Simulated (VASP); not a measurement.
Calculation: RPBE GGA, VASP's PBE PAW potentials (set 64) (plane waves; VASP 6.6.1).

The input files of a VASP run:

INCAR:
```
# general
SYSTEM  = GaAs
PREC    = Accurate
ENCUT   = 520   # plane-wave cut-off (eV)
LREAL   = .FALSE.   # projection in real space or not
LASPH   = .TRUE.   # aspherical one-centre terms

# electronic loop
EDIFF   = 1E-7   # SCF stop (eV)
NELM    = 100   # most electronic steps
ALGO    = Normal   # blocked Davidson
LMAXMIX = 4   # l cut-off of mixed one-centre charges

# smearing
ISMEAR  = 1
SIGMA   = 0.1   # width (eV)

# functional
GGA     = RP   # RPBE

# ions
ISIF    = 2

# output
LWAVE   = .FALSE.
LCHARG  = .FALSE.
```

### KPOINTS
```
K-points
0
G
11 11 11
```

**POSCAR**
```
GaAs
4.1480830
  0.0000000000   0.7071067220   0.7071067220
  0.7071067220   0.0000000000   0.7071067220
  0.7071067220   0.7071067220   0.0000000000
Ga As
1 1
Cart
  0.0000000000   0.0000000000   0.0000000000
  0.3535533610   0.3535533610   0.3535533610
```

POTCAR, in this order: Ga_d As (PBE.64 set). Program: vasp_std.

Output

**OSZICAR**
```
       N       E                     dE             d eps       ncg     rms          rms(c)
DAV:   1     0.828430510339E+02    0.82843E+02   -0.92268E+03  1461   0.181E+03
DAV:   2    -0.100582630510E+01   -0.83849E+02   -0.80954E+02  1571   0.332E+02
DAV:   3    -0.757958234592E+01   -0.65738E+01   -0.65191E+01  1831   0.756E+01
DAV:   4    -0.769486799472E+01   -0.11529E+00   -0.11525E+00  1723   0.113E+01
DAV:   5    -0.769669199778E+01   -0.18240E-02   -0.18236E-02  1736   0.122E+00    0.266E+00
DAV:   6    -0.759099441909E+01    0.10570E+00   -0.23701E-01  2219   0.821E+00    0.162E+00
DAV:   7    -0.758799199354E+01    0.30024E-02   -0.62436E-02  1836   0.186E+00    0.566E-01
DAV:   8    -0.759265099412E+01   -0.46590E-02   -0.11888E-02  1626   0.140E+00    0.861E-02
DAV:   9    -0.759366690725E+01   -0.10159E-02   -0.17040E-03  1776   0.534E-01    0.682E-02
DAV:  10    -0.759385201885E+01   -0.18511E-03   -0.15518E-04  1664   0.111E-01    0.372E-02
DAV:  11    -0.759403112457E+01   -0.17911E-03   -0.43012E-04  1556   0.140E-01    0.825E-03
DAV:  12    -0.759403280513E+01   -0.16806E-05   -0.48851E-06  1791   0.281E-02    0.426E-03
DAV:  13    -0.759403481091E+01   -0.20058E-05   -0.34928E-06  1566   0.129E-02    0.917E-04
DAV:  14    -0.759403482432E+01   -0.13412E-07   -0.50644E-08  1317   0.209E-03
   1 F= -.75940348E+01 E0= -.75940937E+01  d E =0.176584E-03
```

OUTCAR:
```
------------------------ aborting loop because EDIFF is reached ----------------------------------------
  FORCE on cell =-STRESS in cart. coord.  units (eV):
  Direction    XX          YY          ZZ          XY          YZ          ZX
  --------------------------------------------------------------------------------------
  Total       -0.4695819     -0.4695819     -0.4695819     -0.0000000      0.0000000     -0.0000000
  in kB      -14.9071549    -14.9071549    -14.9071549     -0.0000000      0.0000000     -0.0000000
  external PRESSURE =     -14.9071549 kB  Pullay stress =       0.0000000 kB
  volume of cell :       50.47
      direct lattice vectors                 reciprocal lattice vectors
     0.000000000  2.933137373  2.933137373    -0.170465933  0.170465933  0.170465933
     2.933137373  0.000000000  2.933137373     0.170465933 -0.170465933  0.170465933
     2.933137373  2.933137373  0.000000000     0.170465933  0.170465933 -0.170465933
  FREE ENERGIE OF THE ION-ELECTRON SYSTEM (eV)
  ---------------------------------------------------
  free  energy   TOTEN  =        -7.5940348243 eV

  energy  without entropy=       -7.5942114083  energy(sigma->0) =       -7.59409369
```
(Selected blocks of OUTCAR.)

**OUTCAR**
```
 val. band max:        2.9497346054   @ k =   0.0909   0.0000   0.0000

 cond. band min:       3.0601773477   @ k =   0.0000   0.0000   0.0000


 Fermi energy:         3.0483209017

 k-point     1 :       0.0000    0.0000    0.0000
  band No.  band energies     occupation
      1     -11.5827      2.00000
      2     -11.5827      2.00000
      3     -11.5827      2.00000
      4     -11.5275      2.00000
      5     -11.5275      2.00000
      6      -8.8862      2.00000
      7       2.9033      2.05964
      8       3.0602      0.80088
      9       3.0602      0.80085
     10       3.0602      0.80085
     11       6.7831      0.00000
     12       6.7831      0.00000
     13       6.7831      0.00000

 k-point     2 :       0.0909    0.0000    0.0000
  band No.  band energies     occupation
      1     -11.5869      2.00000
      2     -11.5814      2.00000
      3     -11.5814      2.00000
      4     -11.5275      2.00000
      5     -11.5275      2.00000
      6      -8.8042      2.00000
      7       1.5961      2.00000
      8       2.9497      2.04720
      9       2.9497      2.04719
     10       4.0210     -0.00000
     11       6.9262      0.00000
     12       6.9533      0.00000
     13       6.9533      0.00000

 k-point     3 :       0.1818    0.0000    0.0000
  band No.  band energies     occupation
      1     -11.5978      2.00000
      2     -11.5781      2.00000
      3     -11.5781      2.00000
      4     -11.5275      2.00000
      5     -11.5275      2.00000
      6      -8.5669      2.00000
      7       0.1642      2.00000
      8       2.6944      2.00001
      9       2.6944      2.00001
     10       4.3378     -0.00000
     11       7.3250      0.00000
     12       7.3250      0.00000
     13       7.6762      0.00000

 k-point     4 :       0.2727    0.0000    0.0000
  band No.  band energies     occupation
      1     -11.6115      2.00000
      2     -11.5742      2.00000
      3     -11.5742      2.00000
...
```

The compound is GaAs in the zinc blende structure. This cell is one point of a volume scan, at 1.03 of the reference volume. The run is gapless, so the band edges in the log don't bound a gap: at Γ the single level that forms the bottom of the conduction band in real GaAs (band 7) lies below the threefold top of the valence band (bands 8 to 10), which is only partly filled. Real GaAs is a semiconductor. GGAs underestimate its gap, and stretching the cell narrows it further.
